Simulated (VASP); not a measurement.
These are PBE GGA, VASP's PBE PAW potentials (set 64) (plane waves; VASP) values and carry that method's errors.

A VASP calculation is set up with these files.

File KPOINTS:
```
Automatic mesh
0
Gamma
4 4 1
0 0 0
```

### INCAR
```
SIGMA = 0.05
LASPH = .True.   # aspherical one-centre terms
EDIFF = 1E-6   # SCF stop (eV)
ISMEAR = 0   # Gaussian
NELM = 100
LVHAR = .True.
SYSTEM = BaTe(100) slab
IDIPOL = 3
PREC = Normal
GGA = PE   # PBE
LWAVE = .False.
LCHARG = .False.
LMAXMIX = 4   # l cut-off of mixed one-centre charges
LREAL = .False.   # projection in real space or not
DIPOL = 0.5 0.5 0.5
LORBIT = 11   # lm-projected
LDIPOL = .True.
ENCUT = 400
NELMIN = 4
ALGO = Normal   # blocked Davidson
```

### POSCAR
```
BaTe(100) slab
1
    5.0125986601     0.0000000000     0.0000000000
    0.0000000000     5.0125986601     0.0000000000
    0.0000000000     0.0000000000    29.3682406685
Ba Te
4 4
Direct
  1.0000000000   0.5000000000   0.3217621462
  0.5000000000   1.0000000000   0.4383663145
  1.0000000000   0.5000000000   0.5616336855
  0.5000000000   0.0000000000   0.6782378538
  1.0000000000   0.5000000000   0.4395747244
  0.5000000000   0.0000000000   0.3181533568
  1.0000000000   0.5000000000   0.6818466432
  0.5000000000   0.0000000000   0.5604252756
```

POTCAR, in this order: Ba_sv Te (PBE.64 set). Program: vasp_std. Read from the step before: WAVECAR.

What VASP printed:

File OSZICAR:
```
       N       E                     dE             d eps       ncg     rms          rms(c)
DAV:   1    -0.337405288037E+02   -0.33741E+02   -0.68036E-05   492   0.186E-02    0.707E-03
DAV:   2    -0.337405267528E+02    0.20509E-05   -0.55132E-06   482   0.812E-03    0.236E-03
DAV:   3    -0.337405264060E+02    0.34680E-06   -0.13204E-06   380   0.368E-03    0.167E-03
DAV:   4    -0.337405263202E+02    0.85760E-07   -0.34863E-07   324   0.199E-03
   1 F= -.33740526E+02 E0= -.33740526E+02  d E =-.158827E-14
```

### OUTCAR
```
------------------------ aborting loop because EDIFF is reached ----------------------------------------
  FORCE on cell =-STRESS in cart. coord.  units (eV):
  Direction    XX          YY          ZZ          XY          YZ          ZX
  --------------------------------------------------------------------------------------
  Total       -1.5498747     -1.5498747     -0.3114671      0.0000000     -0.0000000      0.0000000
  in kB       -3.3651417     -3.3651417     -0.6762682      0.0000000     -0.0000000      0.0000000
  external PRESSURE =      -2.4688506 kB  Pullay stress =       0.0000000 kB
  volume of cell :      737.91
      direct lattice vectors                 reciprocal lattice vectors
     5.012598660  0.000000000  0.000000000     0.199497320  0.000000000  0.000000000
     0.000000000  5.012598660  0.000000000     0.000000000  0.199497320  0.000000000
     0.000000000  0.000000000 29.368240669     0.000000000  0.000000000  0.034050388
 POSITION                                       TOTAL-FORCE (eV/Angst)
 -----------------------------------------------------------------------------------
      0.00000      2.50630      9.44959        -0.000000     -0.000000      0.011446
      2.50630      0.00000     12.87405         0.000000     -0.000000      0.024906
      0.00000      2.50630     16.49419        -0.000000     -0.000000     -0.024906
      2.50630      0.00000     19.91865         0.000000      0.000000     -0.011446
      0.00000      2.50630     12.90954         0.000000     -0.000000      0.025323
      2.50630      0.00000      9.34360         0.000000     -0.000000     -0.000639
      0.00000      2.50630     20.02464         0.000000     -0.000000      0.000639
      2.50630      0.00000     16.45870         0.000000     -0.000000     -0.025323
 -----------------------------------------------------------------------------------
    total drift:                                0.000000     -0.000000      0.000000
  FREE ENERGIE OF THE ION-ELECTRON SYSTEM (eV)
  ---------------------------------------------------
  free  energy   TOTEN  =       -33.7405263202 eV

  energy  without entropy=      -33.7405263202  energy(sigma->0) =      -33.74052632

 total charge

# of ion       s       p       d       tot
------------------------------------------
    1        2.007   5.602   0.246   7.856
    2        2.008   5.608   0.251   7.867
    3        2.008   5.608   0.251   7.867
    4        2.007   5.602   0.246   7.856
    5        1.340   2.119   0.003   3.462
    6        1.341   2.097   0.003   3.440
    7        1.341   2.097   0.003   3.440
    8        1.340   2.119   0.003   3.462
--------------------------------------------------
tot         13.391  30.853   1.006  45.251
```
(Selected blocks of OUTCAR.)

The cell is a thin slab with vacuum, built from BaTe (rock salt): (100) face.
